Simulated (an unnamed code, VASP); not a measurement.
**Si33O64 (start site: Si_i (4-fold void)) in two plane-wave programs**

Wanted: the spread between two codes on one cell, functional and k mesh. The cell is taken from a series of runs on this material, whose earlier steps may have relaxed, scaled, displaced or heated it; both programs get it as it stands.

Calculated with the unnamed code; plane waves, with VASP 6.6.1 beside it; r2SCAN.

## (1) Set-up

The cell holds 97 atoms: 33 Si and 64 O. Cell: a = 9.926 Å, b = 9.926 Å, c = 11.836 Å, α = 53.4°, β = 53.4°, γ = 73.2°. It derives from SiO2 (SiO2 (P4_2/mnm)). Nearest the centre at fractional (0.688, 0.438, 0.562): Si33 at 0.67 Å, O79 at 1.46 Å, O88 at 1.46 Å, O90 at 1.78 Å, O77 at 1.79 Å, O78 at 2.30 Å, O49 at 2.30 Å, Si31 at 2.42 Å.

## (2) VASP: single point, r2SCAN

A single point takes one fixed geometry, so differences don't come from the geometry; what else differs is listed under the comparison.

Lines of VASP's logs that name or quote its potential files are left out.

Contents of INCAR:

```
SYSTEM = Si33O64
PREC = Accurate
ENCUT = 580
EDIFF = 1E-06
NELM = 120
ISMEAR = -1
SIGMA = 0.01
LREAL = Auto
ALGO = Normal
METAGGA = R2SCAN
LASPH = .TRUE.
NBANDS = 328
LORBIT = 11
LWAVE = .FALSE.
LCHARG = .FALSE.
ISIF = 2
ISYM = 0
GGA_COMPAT = .FALSE.
EFERMI = MIDGAP
LMIXTAU = .TRUE.
KPAR = 4
```

Contents of POSCAR:

```
Si33O64
1.0
    0.0000000000      8.3695907132      5.3368094992
    8.3695907132      0.0000000000      5.3368094992
    8.3695907132      8.3695907132      0.0000000000
Si O
33 64
Direct
    0.0002890186      0.9991997866      0.0019915631
    0.2549580064      0.2484695943      0.2502811088
[... 3 atom lines left out ...]
    0.2448568949      0.2502888105      0.7550080384
[... 1 atom line left out ...]
    0.3539769829      0.3869766585      0.8894627445
[... 2 atom lines left out ...]
    0.1248538475      0.6262643500      0.1244363242
[... 1 atom line left out ...]
    0.0055175431      0.4983718068      0.4949801586
[... 3 atom lines left out ...]
    0.5011308449      0.9940311116      0.9993026826
[... 2 atom lines left out ...]
    0.8964924554      0.3616238066      0.3604933282
[... 1 atom line left out ...]
    0.7692093120      0.2303965946      0.7737059306
    0.6378310943      0.1031322296      0.6190573097
[... 2 atom lines left out ...]
    0.7491880321      0.7546534260      0.2506614837
[... 1 atom line left out ...]
    0.8771125326      0.8740170625      0.3739321711
    0.4812168451      0.5183303152      0.4761913667
[... 1 atom line left out ...]
    0.6124562225      0.6456689374      0.6308953140
[... 1 atom line left out ...]
    0.6252807821      0.3744407261      0.6248908183
[... 3 atom lines left out ...]
    0.2528243367      0.2470753160      0.0986561557
    0.0336549966      0.2157351483      0.3727572547
[... 4 atom lines left out ...]
    0.2518103439      0.2562245201      0.9015055382
[... 3 atom lines left out ...]
    0.2738549374      0.4735023587      0.6223058823
[... 1 atom line left out ...]
    0.4835406240      0.2940478106      0.6248606115
    0.9975501699      0.5016336554      0.1513004501
[... 1 atom line left out ...]
    0.9985319564      0.4924986104      0.3484419790
[... 1 atom line left out ...]
    0.0262234219      0.7180399686      0.3743073923
[... 1 atom line left out ...]
    0.2230414255      0.5261083926      0.3742357938
[... 1 atom line left out ...]
    0.9932630521      0.4996584367      0.6536866573
[... 2 atom lines left out ...]
    0.2502141019      0.7493008414      0.5960998340
[... 2 atom lines left out ...]
    0.2167684804      0.5329251948      0.8772274256
    0.4665664971      0.7828130616      0.6273671242
[... 1 atom line left out ...]
    0.7527600577      0.2467879229      0.4006889594
[... 7 atom lines left out ...]
    0.7493819034      0.2502079450      0.9093889930
    0.5070213339      0.0010191713      0.8399109337
    0.7604576343      0.2390924850      0.5903412097
    0.5448219572      0.2326528336      0.8471126539
    0.7669764552      0.4545673448      0.6251094658
    0.7243521785      0.0230009388      0.8797847835
    0.9766083211      0.2751388185      0.6276635580
[... 1 atom line left out ...]
    0.7433707953      0.7476442913      0.4100533721
    0.5009990615      0.4984659327      0.3405592980
    0.7504427660      0.7424290325      0.1029279256
    0.5259538416      0.7257633166      0.3701128223
    0.7769223447      0.9722207489      0.1261470584
    0.7054637631      0.5161712408      0.4027724571
    0.9688733344      0.7753809073      0.1309423103
    0.4899537121      0.5096528830      0.6595773611
[... 1 atom line left out ...]
    0.4976542679      0.5019360864      0.8492358448
    0.7524575458      0.7467459966      0.5990110089
[... 1 atom line left out ...]
    0.7837719690      0.9659366845      0.6225684910
[... 1 atom line left out ...]
    0.9727070574      0.7751438358      0.6263290878
```

Contents of KPOINTS:

```
Points of the shifted mesh
8
Reciprocal
 0.2500000000  0.2500000000  0.2500000000 1
 0.2500000000  0.2500000000  0.7500000000 1
 0.2500000000  0.7500000000  0.2500000000 1
 0.2500000000  0.7500000000  0.7500000000 1
 0.7500000000  0.2500000000  0.2500000000 1
 0.7500000000  0.2500000000  0.7500000000 1
 0.7500000000  0.7500000000  0.2500000000 1
 0.7500000000  0.7500000000  0.7500000000 1
```

PAW data sets: Si and O (PBE family, release 64).

Run with:

```console
$ mpirun -np 8 vasp_std
```

Numbers of over 12 decimals in the logs are rounded to 6 here.

What it wrote:

```text
[banner, memory and clock lines left out]
running    8 mpi-ranks, on    1 nodes
[...]
|                                                                             |
|           W    W    AA    RRRRR   N    N  II  N    N   GGGG   !!!           |
|           W    W   A  A   R    R  NN   N  II  NN   N  G    G  !!!           |
|           W    W  A    A  R    R  N N  N  II  N N  N  G       !!!           |
|           W WW W  AAAAAA  RRRRR   N  N N  II  N  N N  G  GGG   !            |
|           WW  WW  A    A  R   R   N   NN  II  N   NN  G    G                |
|           W    W  A    A  R    R  N    N  II  N    N   GGGG   !!!           |
|                                                                             |
|     For optimal performance we recommend to set                             |
|       NCORE = 2 up to number-of-cores-per-socket                            |
|     NCORE specifies how many cores store one orbital (NPAR=cpu/NCORE).      |
|     This setting can greatly improve the performance of VASP for DFT.       |
[...]
|               ----> ADVICE to this user running VASP <----                  |
|                                                                             |
|     You enforced a specific xc type in the INCAR file but a different       |
|     [... a line on the potential file left out ...]
|     I HOPE YOU KNOW WHAT YOU ARE DOING!                                     |
|                                                                             |

 LDA part: xc-table for (None), standard interpolation
 POSCAR, INCAR and KPOINTS ok, starting setup
[...]
entering main loop
       N       E                     dE             d eps       ncg     rms          rms(c)
DAV:   1     0.288314088726E+04    0.28831E+04   -0.31748E+05  5248   0.174E+03
DAV:   2    -0.948034354316E+03   -0.38312E+04   -0.37428E+04  6144   0.375E+02
DAV:   3    -0.115011793571E+04   -0.20208E+03   -0.19884E+03  6352   0.853E+01
DAV:   4    -0.115338463946E+04   -0.32667E+01   -0.32073E+01  6232   0.106E+01
[...]
DAV:  19    -0.924816686404E+03    0.54567E-05   -0.12079E-05  5704   0.113E-02    0.453E-03
DAV:  20    -0.924816696857E+03   -0.10453E-04   -0.57936E-06  5448   0.836E-03    0.122E-03
DAV:  21    -0.924816696760E+03    0.97090E-07   -0.40856E-07  3288   0.201E-03
   1 F= -.92481670E+03 E0= -.92481665E+03  d E =-.946415E-04
```

Parts of OUTCAR (step 2):

```text
  FREE ENERGIE OF THE ION-ELECTRON SYSTEM (eV)
  ---------------------------------------------------
  free  energy   TOTEN  =      -924.8166967602 eV

  energy  without entropy=     -924.8166021187  energy(sigma->0) =     -924.81664944

[... 2 further parts left out ...]
[key lines of the parts left out:]
E-fermi :  15.7484
```

The run ends at a pressure of 17.33 GPa, with forces up to 1.7 eV/Å.

## (3) the unnamed code: single point, r2SCAN

The unnamed code runs on its PAW soft_1 files.

The same cell, functional, mesh and smearing now go to the unnamed code.

Contents of input.yaml:

```yaml
crystal:
  checkpoint: "../qp4.relax.run"
  host: checkpoint
basis:
  ecutwfc: 500
  xc_grid: 2
hamiltonian:
  xc: r2scan
  pseudopotentials: { kind: paw, paw: { folder: soft_1 } }
kpoints:
  mp_grid: { grid: [2, 2, 2], shift: [0.5, 0.5, 0.5] }
scf:
  occupations: { method: fermi_dirac, width: 0.01 }
  max_iter: 80
output:
  forces: true
  eigenvalues: true
  charged_corrections: { defect_position: [0.6875, 0.4375, 0.5625] }
checkpoint:
  read: "../qp4.relax.run"
  write: "../qp4.point_neutral.run"
  compress: false
  write_wavefunctions: false
  write_every: 100000
```

Run with:

```console
$ dft run input.yaml --threads 8 --pin off --max-ram 22609MiB --backend cpu --events-out ev --progress --plain --runs-dir out
```

What it wrote:

```text
checkpoint.read: the saved state was converged at a total charge of 4 e, and this run's is 0 e: a saved density that it takes is scaled to its electron count
crystal.checkpoint: the structure is that of <dir>, a `relax` run, at its step 8: its result, under r2scan at a charge of 4 e; 97 atoms read, 0 with a starting moment; this deck's charge is 0 e; crystal.structure_sha256 for this input is
Engine: dft, aarch64-unknown-linux-gnu
Pseudopotentials: kind: paw
Pseudopotential: Si, paw, valence charge 4, recommended cutoff 500 eV (meta_gga), soft_1/Si.paw
Pseudopotential: O, paw, valence charge 6, recommended cutoff 500 eV (meta_gga), soft_1/O.paw
Functional definition: r2SCAN
  parameter k0 = 0.174
  parameter k1 = 0.065
  parameter a1 = 4.9479
  exchange = r2scan_x(k0 = k0, k1 = k1, a1 = a1)
  correlation = r2scan_c
Crystal: 97 atoms, lattice volume = 747.688 Å³
Basis set: ecut = 500 eV, 18959 PW (Γ), exchange–correlation on 150×150×180 points (8 copies of the dense FFT grid, shifted against one another)
Bands: 355, of which v1, the nominal top of the filled ones, is band 258 counted from 1 (257 counted from 0)
Symmetry: 1 space group operations
Space group: P1 (ITA 1), of the structure as read, at distance tolerance 9.1e-5 Å
k-points: 4 of 8 (time reversal used)
Non-local potential: Si, projectors of the file, l = 0: 2, l = 1: 2, l = 2: 1
Non-local potential: O, projectors of the file, l = 0: 2, l = 1: 2, l = 2: 1
PAW form: soft (Blöchl's): semilocal exchange-correlation on the pseudo side does not see the compensation charge
PAW frozen core: Si, regenerated for the run's functional (the file was generated under x = pbe(κ = 0.804, μ = 0.219515), c = pbe(β = 0.066725))
PAW frozen core: O, regenerated for the run's functional (the file was generated under x = pbe(κ = 0.804, μ = 0.219515), c = pbe(β = 0.066725))
PAW one-centre angular grid: Si, 302 points (default); XC on 160 Gauss nodes
PAW one-centre angular grid: O, 302 points (default); XC on 160 Gauss nodes
Initial density: read from a saved state, or passed on in memory by an earlier SCF of this step, an earlier step, the calling program or the single point that the run made first
Initial wavefunctions: pseudopotential atomic-orbital guess
Functional: x = r2scan, c = r2scan; τ floored in thin density (d = 2e-4 eV/Å³)
iter 1 solved again at ethr=1.53e-3 eV; its pass at ethr=3.10e-3 eV (dr2=7.90e0 eV) is discarded
SCF iter   1: F=—  HF=-57565.687191 eV  |F-HF|=—  |Δ(HF+E_count)|=         —  Δρ=2.37e-2  dr2=7.96e0  dr2_τ=9.50e-2  ethr=1.53e-3  ⟨swp⟩=8.2  Hψ=9734  notcnv=0  defer=3
preconditioner: auto → Resta (q_TF=auto, 2.565 Å⁻¹)  ε∞=3.4  [insulator: Δε(μ)=0.154 eV  Ē_g=19.876 eV  σ=0.010 eV  W_gap=1.00  n_scr=200 (ndim 8)  ℏωp=30.8 eV  f_vac=0.000  D(μ)=0.05/eV (n_scr^D=0)  ε∞_Penn≈3.4]
SCF iter   2: F=—  HF=-57563.889675 eV  |F-HF|=—  |Δ(HF+E_count)|=    1.80e0  Δρ=6.79e-3  dr2=3.93e-1  dr2_τ=6.85e-2  ethr=1.53e-3  ⟨swp⟩=7.2  Hψ=3031  notcnv=0  defer=273
SCF iter   3: F=—  HF=-57563.906627 eV  |F-HF|=—  |Δ(HF+E_count)|=   1.70e-2  Δρ=3.31e-3  dr2=6.85e-2  dr2_τ=3.32e-3  ethr=7.62e-5  ⟨swp⟩=4.2  Hψ=2295  notcnv=0  defer=139
automatic band count: iteration 3 solves 299 bands in place of 355: the levels show a gap, and the empty bands left out lie too high to hold charge; the band table lists the bands solved (type scf.n_extra_bands for more)
SCF iter   4: F=—  HF=-57563.907015 eV  |F-HF|=—  |Δ(HF+E_count)|=   3.88e-4  Δρ=8.19e-4  dr2=5.11e-3  dr2_τ=5.85e-4  ethr=1.33e-5  ⟨swp⟩=4.2  Hψ=1949  notcnv=0  defer=139
SCF iter   5: F=—  HF=-57563.906941 eV  |F-HF|=—  |Δ(HF+E_count)|=   7.42e-5  Δρ=2.35e-4  dr2=3.08e-4  dr2_τ=4.61e-5  ethr=9.90e-7  ⟨swp⟩=2.2  Hψ=2056  notcnv=0  defer=139
SCF iter   6: F=—  HF=-57563.906989 eV  |F-HF|=—  |Δ(HF+E_count)|=   4.82e-5  Δρ=7.58e-5  dr2=2.86e-5  dr2_τ=3.54e-6  ethr=5.98e-8  ⟨swp⟩=2.0  Hψ=2090  notcnv=0  defer=139
SCF iter   7: F=—  HF=-57563.907695 eV  |F-HF|=—  |Δ(HF+E_count)|=   7.06e-4  Δρ=3.17e-5  dr2=1.41e-5  dr2_τ=6.61e-7  ethr=5.54e-9  ⟨swp⟩=2.0  Hψ=2148  notcnv=0  defer=139
SCF iter   8: F=—  HF=-57563.907694 eV  |F-HF|=—  |Δ(HF+E_count)|=   7.47e-7  Δρ=1.24e-5  dr2=2.69e-6  dr2_τ=9.91e-8  ethr=2.74e-9  ⟨swp⟩=2.2  Hψ=1539  notcnv=0  defer=139
SCF iter   9: F=—  HF=-57563.907694 eV  |F-HF|=—  |Δ(HF+E_count)|=   1.17e-7  Δρ=4.40e-6  dr2=1.14e-7  dr2_τ=1.29e-8  ethr=5.22e-10  ⟨swp⟩=2.8  Hψ=1720  notcnv=0  defer=139
SCF iter  10: F=-57563.907694 eV  HF=-57563.907694 eV  |F-HF|=4.37e-10  |Δ(HF+E_count)|=   1.83e-8  Δρ=1.68e-6  dr2=1.76e-8  dr2_τ=1.92e-9  ethr=1.94e-11  ⟨swp⟩=14.0  Hψ=5283  notcnv=0
SCF 1 converged in 10 iterations: F = -57563.907694 eV  dr2 = 1.76e-8
  greatest PAW one-centre occupation: 0.883 electrons in one spin orbital (limit 2), on the O atom at site 67 (counted from 0), in its partial waves of l = 0
SCF converged after 10 iterations
Free energy (F): -57563.907694 eV
Harris-Foulkes:  -57563.907694 eV  (|F-HF|=4.37e-10)
[...]
k-point 1: bands = [... 254 lower, 9.6427, 9.7960, 17.5916, 17.9516, 18.1407, 18.1702, 18.2815, 18.4612, ... 37 higher]
  k-point 2: bands = [... 254 lower, 9.6797, 9.9194, 17.3730, 17.8667, 18.1931, 18.3984, 18.4548, 18.5098, ... 37 higher]
  k-point 3: bands = [... 254 lower, 9.6537, 9.8783, 17.3822, 18.0103, 18.1754, 18.3688, 18.4779, 18.5054, ... 37 higher]
```

The job ended after 75 s (8 threads of Arm Neoverse V2, shared host; peak memory 6.2 GiB).

## (4) Differences

Known differences besides the potentials themselves: VASP keeps PBE cores, the unnamed code makes them for the functional; the cutoff is 500 eV in the unnamed code and 580 eV in VASP (PREC = Accurate, projectors in real space). Total energies have different zeros and are not compared.

Compared:

| quantity | unnamed code | VASP | difference |
| --- | --- | --- | --- |
| gap on the k mesh (eV) | 0.130 | 0.137 | -0.007 |

Forces on 9 of the 97 atoms, those with the largest forces and the largest differences (eV/Å; atoms numbered as in POSCAR):

| atom | unnamed code x, y, z | VASP x, y, z |
| --- | --- | --- |
| O47 | 0.803, -1.296, -0.580 | 0.837, -1.330, -0.593 |
| O67 | -1.410, -0.978, -0.028 | -1.432, -1.000, -0.024 |
| O77 | -1.112, 0.171, -0.047 | -1.175, 0.228, -0.043 |
| O80 | -0.819, 1.309, -0.558 | -0.852, 1.344, -0.576 |
| O81 | -0.799, 1.286, 0.581 | -0.833, 1.321, 0.593 |
| O83 | 0.303, -0.375, 1.312 | 0.289, -0.396, 1.325 |
| O86 | 0.816, -1.299, 0.557 | 0.850, -1.333, 0.575 |
| O90 | 1.110, -0.171, 0.046 | 1.173, -0.227, 0.043 |
| O92 | 1.409, 0.978, 0.018 | 1.430, 1.000, 0.013 |

The forces differ by 17 meV/Å r.m.s., which is 3.7 % of the r.m.s. force of 0.472 eV/Å (both taken over all components). A gap on the mesh is an upper bound, since the band edges may lie between its points.

## (5) What came out

| Property | Result |
| --- | --- |
| r.m.s. force difference (single point, r2SCAN) | 3.7 % of the r.m.s. force |

The r.m.s. force difference is 3.7 % of the r.m.s. force (single point, r2SCAN), beyond the 3 % picked in this series as the mark of a large difference. What causes the difference of the single point, r2SCAN pair stays open here. How closely two codes agree says nothing of how well the functional describes the real material.

[Lines on the potential files, build, host, timing and source positions are cut from VASP's logs without a mark.]

[Logs are printed without paths, hosts, clocks, repeated set-up lines and the standing remarks that a program may print on its own settings, such as how far it seeks lower states.]

[Hosts, paths, dates, database ids (printed as entryN), source tags and the programs' standing remarks are cut or masked in the printed files.]

[VASP runs that did not converge can be left out without a line of their own.]
